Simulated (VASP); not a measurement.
A convergence study with VASP on MnNi3 (space group Pm-3m): one setting is varied, all else stays as given below, so the limit is that of these other settings. Each run relaxes cell and ions from the cell shown. The basis is that of the starting cell, so low cut-offs carry a Pulay error.

```yaml
crystal:
  lattice:
    - [3.54347, 0.00000, 0.00000]
    - [0.00000, 3.54347, 0.00000]
    - [0.00000, 0.00000, 3.54347]
  atoms:
    - { symbol: Mn, position: [0.00000, 0.00000, 0.00000] }
    - { symbol: Ni, position: [0.00000, 0.50000, 0.50000] }
    - { symbol: Ni, position: [0.50000, 0.00000, 0.50000] }
    - { symbol: Ni, position: [0.50000, 0.50000, 0.00000] }
```

Method: PBEsol GGA, VASP's PBE PAW potentials (set 64) (plane waves; VASP 6.6.1). The tightest run used: 700 eV cut-off, 8×8×8 Γ-centred mesh, first-order Methfessel-Paxton smearing of 0.10 eV, potentials Mn_pv Ni.

Other spin orders were not tried in this run.

### Question
The settings run are ENCUT = 250; ENCUT = 300; ENCUT = 350; ENCUT = 400; ENCUT = 450; ENCUT = 500; ENCUT = 550; ENCUT = 600; ENCUT = 650; ENCUT = 700. From which on does the relaxed volume stay within 0.02 Å³/atom of the tightest run?

### Answer
From ENCUT = 450 on: it is off by 0.012 there and by no more than 0.02 in any finer run, while ENCUT = 400 is off by 0.041.
```
setting      relaxed volume (Å³/atom)  E (eV/atom)  moment (μB)  plane waves  difference judged (Å³/atom)
-----------  ------------------------  -----------  -----------  -----------  ---------------------------
ENCUT = 250                    10.308      -7.1290        4.482          432                        0.464
ENCUT = 300                    10.754      -7.1213        4.663          552                        0.018
ENCUT = 350                    10.733      -7.1180        4.655          691                        0.039
ENCUT = 400                    10.731      -7.1132        4.656          840                        0.041
ENCUT = 450                    10.760      -7.1109        4.669          992                        0.012
ENCUT = 500                    10.774      -7.1104        4.675         1144                        0.001
ENCUT = 550                    10.772      -7.1104        4.675         1328                        0.000
ENCUT = 600                    10.769      -7.1104        4.673         1503                        0.004
ENCUT = 650                    10.769      -7.1105        4.674         1743                        0.003
ENCUT = 700                    10.772      -7.1105        4.675         1888                        0.000
```

Left out are rungs that failed or repeat a setting and relaxations that didn't move; long series are thinned to 24 rows.

The structure comes from a computed database's MnNi3 entry (Pm-3m); how it stands against other phases isn't given here.
